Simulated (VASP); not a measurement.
# Ge2Sb2Te5: the band gap up a ladder of functionals, part 2 of 5

Aim: the band gap of Ge2Sb2Te5 at many levels of theory on one cell, with the cost of each. LASPH is on for some levels and off for others; the table marks which. The start is a computed cell from the Materials Project.

VASP 6.6.1, plane waves and PAW; the level of theory is named at each step.

Still holding for the runs below: Spin-orbit coupling is off here; with elements this heavy it splits and shifts levels by tenths of an eV or more.

So far, least gap on mesh and path (eV): step 2 (bands, level LDA, k 4×4×1) 0.207.

## Step 3: Bands with PBEsol, k 4×4×1

This step: PBEsol; plane waves and PAW (Ge_d, Sb, Te) (VASP 6.6.1).

PBEsol restores the gradient expansion of exchange and is tuned for the cells of solids.

Contents of INCAR:

```
SYSTEM = Ge2Sb2Te5
PREC = Accurate
ENCUT = 410
EDIFF = 1E-06
NELM = 100
ISMEAR = 0
SIGMA = 0.02
LREAL = .FALSE.
ALGO = Normal
GGA = PS
NBANDS = 56
LORBIT = 11
LWAVE = .FALSE.
LCHARG = .FALSE.
KPAR = 2
NCORE = 4
```

Contents of POSCAR:

```
Ge2Sb2Te5
1.0
    4.2940644248      0.0000000000      0.0000000000
   -2.1470322124      3.7187688774      0.0000000000
    0.0000000000      0.0000000000     17.1013460000
Ge Sb Te
2 2 5
Direct
    0.3333333300      0.6666666700      0.8971050000
    0.6666666700      0.3333333300      0.1028950000
    0.0000000000      0.0000000000      0.6799320000
    0.0000000000      0.0000000000      0.3200680000
    0.0000000000      0.0000000000      0.0000000000
    0.6666666700      0.3333333300      0.7984580000
    0.3333333300      0.6666666700      0.2015420000
    0.3333333300      0.6666666700      0.5801080000
    0.6666666700      0.3333333300      0.4198920000
```

Contents of KPOINTS:

```
Automatic mesh
0
Gamma
4 4 1
0 0 0
```

Contents of KPOINTS_OPT:

```
Line mode
12
Line-mode
Reciprocal
  0.00000000   0.00000000   0.00000000 GAMMA
  0.50000000   0.00000000   0.00000000 M

  0.50000000   0.00000000   0.00000000 M
  0.33333333   0.33333333   0.00000000 K

  0.33333333   0.33333333   0.00000000 K
  0.00000000   0.00000000   0.00000000 GAMMA

  0.00000000   0.00000000   0.00000000 GAMMA
  0.00000000   0.00000000   0.50000000 A

  0.00000000   0.00000000   0.50000000 A
  0.50000000   0.00000000   0.50000000 L

  0.50000000   0.00000000   0.50000000 L
  0.33333333   0.33333333   0.50000000 H

  0.33333333   0.33333333   0.50000000 H
  0.00000000   0.00000000   0.50000000 A

  0.50000000   0.00000000   0.50000000 L
  0.50000000   0.00000000   0.00000000 M

  0.33333333   0.33333333   0.00000000 K
  0.33333333   0.33333333   0.50000000 H
```

Potentials, in the order of the species: Ge_d, Sb and Te (PBE family, release 64).

Started as:

```console
> mpirun -np 8 vasp_std
```

Output:

```text
[banner, memory and clock lines left out]
running    8 mpi-ranks, on    1 nodes
 distrk:  each k-point on    4 cores,    2 groups
 distr:  one band on    4 cores,    1 groups

 POSCAR found type information on POSCAR GeSbTe
 POSCAR found :  3 types and       9 ions
 [... a notice as in an earlier step ...]

 LDA part: xc-table for (Slater+PW92), standard interpolation
 POSCAR, INCAR and KPOINTS ok, starting setup
 FFT: planning ... GRIDC
 FFT: planning ... GRID_SOFT
 FFT: planning ... GRID
 WAVECAR not read
 entering main loop
       N       E                     dE             d eps       ncg     rms          rms(c)
DAV:   1     0.523354225332E+03    0.52335E+03   -0.22964E+04   592   0.141E+03
DAV:   2     0.498687295363E+02   -0.47349E+03   -0.44275E+03   472   0.487E+02
DAV:   3    -0.327196135847E+02   -0.82588E+02   -0.80467E+02   536   0.115E+02
DAV:   4    -0.377103577094E+02   -0.49907E+01   -0.49622E+01   520   0.353E+01
DAV:   5    -0.378613346102E+02   -0.15098E+00   -0.15093E+00   568   0.642E+00    0.111E+01
DAV:   6    -0.376470906603E+02    0.21424E+00   -0.63016E-01   544   0.339E+00    0.691E+00
DAV:   7    -0.378311979236E+02   -0.18411E+00   -0.11690E+00   536   0.415E+00    0.302E+00
DAV:   8    -0.376232462878E+02    0.20795E+00   -0.94489E-01   528   0.325E+00    0.705E-01
DAV:   9    -0.376200015145E+02    0.32448E-02   -0.78122E-02   512   0.102E+00    0.561E-01
DAV:  10    -0.376206294532E+02   -0.62794E-03   -0.87888E-03   568   0.272E-01    0.473E-01
DAV:  11    -0.376205334565E+02    0.95997E-04   -0.26391E-04   568   0.699E-02    0.446E-01
DAV:  12    -0.376204570601E+02    0.76396E-04   -0.15145E-04   504   0.469E-02    0.349E-01
DAV:  13    -0.376202987081E+02    0.15835E-03   -0.31830E-04   536   0.766E-02    0.273E-01
DAV:  14    -0.376202970962E+02    0.16119E-05   -0.94852E-05   536   0.265E-02    0.216E-01
DAV:  15    -0.376202904459E+02    0.66504E-05   -0.26589E-06   440   0.610E-03    0.182E-01
DAV:  16    -0.376202680622E+02    0.22384E-04   -0.11554E-05   448   0.896E-03    0.108E-01
DAV:  17    -0.376202548982E+02    0.13164E-04   -0.11114E-05   488   0.928E-03    0.493E-02
DAV:  18    -0.376202501772E+02    0.47209E-05   -0.38525E-06   488   0.663E-03    0.302E-02
DAV:  19    -0.376202484555E+02    0.17217E-05   -0.33260E-06   480   0.746E-03    0.280E-02
DAV:  20    -0.376202486314E+02   -0.17588E-06   -0.27119E-06   480   0.455E-03
   1 F= -.37620249E+02 E0= -.37620249E+02  d E =-.688353E-17
 Start KPOINTS_OPT (optional k-point list driver)
k-point batch [1-4\108]
       N       E                     dE             ncg
DAV:   1     0.995151853533E+03    0.49576E+03      584
DAV:   2    -0.909919986981E+03   -0.19051E+04      480
DAV:   3    -0.125726278190E+04   -0.34734E+03      528
DAV:   4    -0.127883884098E+04   -0.21576E+02      536
DAV:   5    -0.127946651506E+04   -0.62767E+00      568
DAV:   6    -0.127949468072E+04   -0.28166E-01      584
DAV:   7    -0.127949570580E+04   -0.10251E-02      624
DAV:   8    -0.127949572919E+04   -0.23391E-04      560
DAV:   9    -0.127949573010E+04   -0.91258E-06      408
[...]
k-point batch [105-108\108]
       N       E                     dE             ncg
DAV:   1     0.769192023131E+03   -0.66363E+04      584
DAV:   2    -0.112007344667E+04   -0.18893E+04      496
DAV:   3    -0.144308065749E+04   -0.32301E+03      544
DAV:   4    -0.146170562985E+04   -0.18625E+02      520
DAV:   5    -0.146228121178E+04   -0.57558E+00      512
DAV:   6    -0.146230921297E+04   -0.28001E-01      584
DAV:   7    -0.146231063824E+04   -0.14253E-02      600
DAV:   8    -0.146231065210E+04   -0.13864E-04      576
DAV:   9    -0.146231065250E+04   -0.39948E-06      344
```

It took 75 s on 8 MPI ranks of Intel Xeon Platinum 8488C (Sapphire Rapids), shared host; peak memory 1.6 GiB.

Parts of OUTCAR (step 3):

```text
The static configuration has the point symmetry D_3d.

 Found      4 irreducible k-points:

   NELECT =      68.0000    total number of electrons

 E-fermi :   6.2306

 k-point     1 :       0.0000    0.0000    0.0000
  band No.  band energies     occupation
    ...
     30       4.8161      2.00000
     31       4.8161      2.00000
     32       4.9050      2.00000
     33       5.2282      2.00000
     34       6.0773      2.00000
     35       6.3456      0.00000
     36       6.3456      0.00000
     37       6.3485      0.00000
     38       6.9960      0.00000
     39       6.9960      0.00000
    ...

 k-point     2 :       0.2500   -0.0000    0.0000
  band No.  band energies     occupation
    ...
     30       4.2985      2.00000
     31       4.5231      2.00000
     32       4.9062      2.00000
     33       5.3926      2.00000
     34       5.5592      2.00000
     35       6.7815      0.00000
     36       6.8482      0.00000
     37       7.0271      0.00000
     38       7.6410      0.00000
     39       7.6636      0.00000
    ...

  Total       -3.9670229     -3.9670229     -4.8525310      0.0000000      0.0000000      0.0000000
  in kB      -23.2743336    -23.2743336    -28.4695671      0.0000000      0.0000000      0.0000000
  external PRESSURE =     -25.0060781 kB  Pullay stress =       0.0000000 kB

 POSITION                                       TOTAL-FORCE (eV/Angst)
 -----------------------------------------------------------------------------------
     -0.00000      2.47918     15.34170        -0.000000      0.000000      0.023825
      2.14703      1.23959      1.75964        -0.000000     -0.000000     -0.023825
      0.00000      0.00000     11.62775        -0.000000      0.000000     -0.036218
      0.00000      0.00000      5.47359        -0.000000     -0.000000      0.036218
      0.00000      0.00000      0.00000        -0.000000     -0.000000      0.000000
      2.14703      1.23959     13.65471         0.000000     -0.000000      0.108359
     -0.00000      2.47918      3.44664        -0.000000      0.000000     -0.108359
     -0.00000      2.47918      9.92063         0.000000      0.000000      0.226175
      2.14703      1.23959      7.18072        -0.000000     -0.000000     -0.226175
 -----------------------------------------------------------------------------------
    total drift:                                0.000000      0.000000      0.000000

  FREE ENERGIE OF THE ION-ELECTRON SYSTEM (eV)
  ---------------------------------------------------
  free  energy   TOTEN  =       -37.6202486314 eV

  energy  without entropy=      -37.6202486314  energy(sigma->0) =      -37.62024863

 total charge
# of ion       s       p       d       tot
------------------------------------------
    1        1.328   0.740  10.009  12.076
    2        1.328   0.740  10.009  12.076
    3        1.290   0.965   0.047   2.302
    4        1.290   0.965   0.047   2.302
    5        1.384   1.918   0.030   3.333
    6        1.390   1.918   0.032   3.340
    7        1.390   1.918   0.032   3.340
    8        1.413   1.875   0.029   3.317
    9        1.413   1.875   0.029   3.317
--------------------------------------------------
tot         12.228  12.913  20.263  45.404

[... 8 parts as in an earlier step ...]

[... 3 further parts left out ...]
```

The PAW data sets were made with PBE, which is usual practice but a small mismatch for other functionals. At this level the cell is under a tension of 2.5 GPa, so at these settings it is away from equilibrium.

This step gave:

- SCF cycles: 20
- free energy (TOTEN): -37.62 eV
- Fermi energy: 6.231 eV
- pressure: -2.501 GPa
- least gap on mesh and path: 0.2133 eV
- least direct gap on mesh and path: 0.2683 eV

Electronic bands along the path, in eV, zero at the valence-band top; v1 is the highest filled band, c1 the lowest empty one:

```csv
point,v4,v3,v2,v1,c1,c2,c3,c4
Γ,-1.26,-1.17,-0.85,0.00,0.27,0.27,0.27,0.92
0.55 of the way,-1.60,-1.22,-0.85,-0.60,0.75,0.82,1.07,1.54
M,-1.63,-1.53,-1.31,-0.84,0.43,0.93,1.02,1.24
0.55 of the way,-1.73,-1.37,-1.15,-0.83,0.55,1.16,1.29,1.63
K,-2.34,-0.77,-0.77,-0.66,0.68,0.68,0.92,2.67
0.45 of the way,-1.62,-1.12,-0.65,-0.58,0.63,0.90,0.94,1.65
Γ,-1.26,-1.17,-0.85,0.00,0.27,0.27,0.27,0.92
0.45 of the way,-1.29,-1.27,-0.79,-0.07,0.33,0.33,0.38,0.80
A,-1.35,-1.35,-0.73,-0.15,0.49,0.49,0.54,0.57
0.55 of the way,-1.45,-1.17,-1.09,-0.39,0.65,0.82,1.11,1.37
L,-2.10,-1.82,-1.29,-0.57,0.31,0.55,1.54,1.56
0.55 of the way,-2.28,-1.59,-0.70,-0.70,0.60,0.84,1.60,1.64
H,-1.73,-1.36,-1.36,-1.28,1.54,1.54,1.70,1.70
0.45 of the way,-1.39,-1.13,-0.94,-0.74,0.96,1.08,1.25,1.25
A,-1.35,-1.35,-0.73,-0.15,0.49,0.49,0.54,0.57
jump to L,-2.10,-1.82,-1.29,-0.57,0.31,0.55,1.54,1.56
0.45 of the way,-1.98,-1.45,-1.38,-0.76,0.53,0.69,0.91,1.51
M,-1.63,-1.53,-1.31,-0.84,0.43,0.93,1.02,1.24
jump to K,-2.34,-0.77,-0.77,-0.66,0.68,0.68,0.92,2.67
0.55 of the way,-2.04,-1.08,-1.08,-0.96,1.04,1.04,1.26,2.21
H,-1.73,-1.36,-1.36,-1.28,1.54,1.54,1.70,1.70
```

Of the projections kept (Ge, Sb, Te), the largest for each band there; the rest of the weight can lie on other orbitals:

```csv
point,v4,v3,v2,v1,c1,c2,c3,c4
Γ,Te 0.95,Te 0.58,Te 0.55,Te 0.69,Ge 0.37,Ge 0.37,Te 0.40,Te 0.46
M,Te 0.86,Te 0.94,Te 0.62,Te 0.64,Sb 0.36,Te 0.53,Ge 0.43,Te 0.48
K,Te 0.63,Te 0.82,Te 0.82,Te 0.80,Ge 0.34,Ge 0.34,Sb 0.40,Te 0.55
Γ,Te 0.95,Te 0.58,Te 0.55,Te 0.69,Ge 0.37,Ge 0.37,Te 0.40,Te 0.46
A,Te 0.93,Te 0.93,Te 0.52,Te 0.63,Ge 0.47,Ge 0.47,Te 0.57,Sb 0.51
L,Te 0.55,Te 0.76,Te 0.95,Te 0.69,Te 0.35,Ge 0.37,Te 0.50,Te 0.65
```

Force by atom:

```csv
atom,x (eV/Å),y (eV/Å),z (eV/Å),size
Ge1,0.000,0.000,0.024,0.024
Ge2,0.000,0.000,-0.024,0.024
Sb3,0.000,0.000,-0.036,0.036
Sb4,0.000,0.000,0.036,0.036
Te5,0.000,0.000,0.000,0.000
Te6,0.000,0.000,0.108,0.108
Te7,0.000,0.000,-0.108,0.108
Te8,0.000,0.000,0.226,0.226
Te9,0.000,0.000,-0.226,0.226
```

The gap is 0.21 eV, indirect, from Γ to a point between the labelled ones. Against LDA that is +0.01 eV; the cost is about the same.

## Step 4: Bands with PBE, k 4×4×1

This step: PBE; plane waves and PAW (Ge_d, Sb, Te) (VASP 6.6.1).

PBE, the usual starting point, adds the gradient of the density.

INCAR, as its differences from that of step 3:

```diff
@@ -9,3 +9,3 @@
 ALGO = Normal
-GGA = PS
+GGA = PE
 NBANDS = 56
```

POSCAR is that of step 3.

KPOINTS is that of step 3.

KPOINTS_OPT is that of step 3.

Started as:

```console
> mpirun -np 8 vasp_std
```

Output:

```text
[banner, memory and clock lines left out]
running    8 mpi-ranks, on    1 nodes
[...]
LDA part: xc-table for (Slater+PW92), standard interpolation
 POSCAR, INCAR and KPOINTS ok, starting setup
[...]
entering main loop
       N       E                     dE             d eps       ncg     rms          rms(c)
DAV:   1     0.528227822894E+03    0.52823E+03   -0.22996E+04   592   0.142E+03
DAV:   2     0.532306577267E+02   -0.47500E+03   -0.44403E+03   472   0.488E+02
DAV:   3    -0.291671564648E+02   -0.82398E+02   -0.80320E+02   544   0.115E+02
DAV:   4    -0.341297350490E+02   -0.49626E+01   -0.49348E+01   520   0.351E+01
[...]
DAV:  13    -0.340732623859E+02    0.21107E-04   -0.12389E-04   512   0.319E-02    0.136E-01
DAV:  14    -0.340732568832E+02    0.55027E-05   -0.98787E-06   496   0.102E-02    0.113E-01
DAV:  15    -0.340732562255E+02    0.65768E-06   -0.54026E-07   312   0.302E-03
   1 F= -.34073256E+02 E0= -.34073256E+02  d E =-.619122E-15
 Start KPOINTS_OPT (optional k-point list driver)
k-point batch [1-4\108]
       N       E                     dE             ncg
DAV:   1     0.103232429769E+04    0.53293E+03      584
DAV:   2    -0.877926451506E+03   -0.19103E+04      480
DAV:   3    -0.122498421239E+04   -0.34706E+03      536
DAV:   4    -0.124647762321E+04   -0.21493E+02      536
[...]
DAV:   8    -0.124712821834E+04   -0.24616E-04      560
DAV:   9    -0.124712821942E+04   -0.10775E-05      416
DAV:  10    -0.124712821950E+04   -0.78587E-07      320
[...]
k-point batch [105-108\108]
       N       E                     dE             ncg
DAV:   1     0.797294586021E+03   -0.66082E+04      592
DAV:   2    -0.108869016071E+04   -0.18860E+04      496
DAV:   3    -0.140941123703E+04   -0.32072E+03      536
DAV:   4    -0.142791433528E+04   -0.18503E+02      560
DAV:   5    -0.142847886031E+04   -0.56453E+00      504
DAV:   6    -0.142850654220E+04   -0.27682E-01      584
DAV:   7    -0.142850794334E+04   -0.14011E-02      584
DAV:   8    -0.142850796591E+04   -0.22570E-04      592
DAV:   9    -0.142850796672E+04   -0.80905E-06      368
```

Wall time 71 s (8 MPI ranks); peak memory 1.6 GiB.

OUTCAR, selected parts (step 4):

```text
  Total        0.2191026      0.2191026     -0.5663380      0.0000000      0.0000000      0.0000000
  in kB        1.2854644      1.2854644     -3.3226777      0.0000000      0.0000000      0.0000000
  external PRESSURE =      -0.2505830 kB  Pullay stress =       0.0000000 kB

 POSITION                                       TOTAL-FORCE (eV/Angst)
 -----------------------------------------------------------------------------------
     -0.00000      2.47918     15.34170         0.000000      0.000000      0.029919
      2.14703      1.23959      1.75964         0.000000      0.000000     -0.029919
      0.00000      0.00000     11.62775        -0.000000     -0.000000     -0.031561
      0.00000      0.00000      5.47359        -0.000000      0.000000      0.031561
      0.00000      0.00000      0.00000        -0.000000      0.000000     -0.000000
      2.14703      1.23959     13.65471         0.000000      0.000000      0.102057
     -0.00000      2.47918      3.44664        -0.000000      0.000000     -0.102057
     -0.00000      2.47918      9.92063         0.000000     -0.000000      0.160771
      2.14703      1.23959      7.18072        -0.000000      0.000000     -0.160771
 -----------------------------------------------------------------------------------
    total drift:                                0.000000      0.000000      0.000000

  FREE ENERGIE OF THE ION-ELECTRON SYSTEM (eV)
  ---------------------------------------------------
  free  energy   TOTEN  =       -34.0732562255 eV

  energy  without entropy=      -34.0732562255  energy(sigma->0) =      -34.07325623

[... 2 parts as in an earlier step ...]

[... 1 further part left out ...]
[key lines of the parts left out:]
E-fermi :   6.3882
```

The electronic bands at the labelled points (eV, zero at the valence-band top; v1 is the highest filled band, c1 the lowest empty one):

```csv
point,v4,v3,v2,v1,c1,c2,c3,c4
Γ,-1.28,-1.16,-0.84,0.00,0.27,0.27,0.31,0.91
0.55 of the way,-1.60,-1.23,-0.85,-0.59,0.74,0.84,1.08,1.55
M,-1.64,-1.54,-1.31,-0.83,0.45,0.95,1.02,1.26
0.55 of the way,-1.74,-1.38,-1.15,-0.83,0.57,1.17,1.29,1.63
K,-2.33,-0.78,-0.78,-0.67,0.69,0.69,0.94,2.66
0.45 of the way,-1.63,-1.13,-0.64,-0.60,0.64,0.90,0.95,1.65
Γ,-1.28,-1.16,-0.84,0.00,0.27,0.27,0.31,0.91
0.45 of the way,-1.30,-1.26,-0.78,-0.07,0.33,0.33,0.41,0.79
A,-1.36,-1.36,-0.71,-0.14,0.49,0.49,0.57,0.57
0.55 of the way,-1.44,-1.18,-1.09,-0.39,0.68,0.82,1.12,1.36
L,-2.09,-1.82,-1.30,-0.56,0.34,0.55,1.55,1.59
0.55 of the way,-2.28,-1.58,-0.71,-0.71,0.61,0.85,1.61,1.65
H,-1.72,-1.36,-1.36,-1.28,1.53,1.53,1.70,1.70
0.45 of the way,-1.40,-1.14,-0.95,-0.74,0.97,1.08,1.26,1.26
A,-1.36,-1.36,-0.71,-0.14,0.49,0.49,0.57,0.57
jump to L,-2.09,-1.82,-1.30,-0.56,0.34,0.55,1.55,1.59
0.45 of the way,-1.97,-1.46,-1.39,-0.74,0.55,0.69,0.93,1.53
M,-1.64,-1.54,-1.31,-0.83,0.45,0.95,1.02,1.26
jump to K,-2.33,-0.78,-0.78,-0.67,0.69,0.69,0.94,2.66
0.55 of the way,-2.03,-1.09,-1.09,-0.97,1.05,1.05,1.26,2.21
H,-1.72,-1.36,-1.36,-1.28,1.53,1.53,1.70,1.70
```

Of the projections kept (Ge, Sb, Te), the largest for each band there; the rest of the weight can lie on other orbitals:

```csv
point,v4,v3,v2,v1,c1,c2,c3,c4
Γ,Te 0.95,Te 0.58,Te 0.55,Te 0.69,Ge 0.37,Ge 0.37,Te 0.40,Te 0.45
M,Te 0.86,Te 0.94,Te 0.62,Te 0.64,Sb 0.36,Te 0.53,Ge 0.43,Te 0.48
K,Te 0.63,Te 0.82,Te 0.82,Te 0.80,Ge 0.35,Ge 0.35,Sb 0.39,Te 0.55
Γ,Te 0.95,Te 0.58,Te 0.55,Te 0.69,Ge 0.37,Ge 0.37,Te 0.40,Te 0.45
A,Te 0.93,Te 0.93,Te 0.52,Te 0.64,Ge 0.46,Ge 0.46,Sb 0.52,Sb 0.52
L,Te 0.55,Te 0.77,Te 0.95,Te 0.69,Te 0.35,Ge 0.37,Te 0.50,Te 0.64
```

The gap is 0.23 eV, indirect, from Γ to a point between the labelled ones. Against LDA that is +0.02 eV; the cost is about the same.

[end of part 2 of 5]

[Lines on the potential files, build, host, timing and source positions are cut from VASP's logs without a mark.]

[Logs are printed without paths, hosts, clocks, repeated set-up lines and the standing remarks that a program may print on its own settings, such as how far it seeks lower states.]

[Hosts, paths, dates, database ids (printed as entryN), source tags and the programs' standing remarks are cut or masked in the printed files.]

[A measured line is paired with the nearest computed mode of its activity, which favours agreement.]

[In band tables of VASP the shares of atoms and orbitals are scaled to a sum of 1 inside the atoms' spheres.]
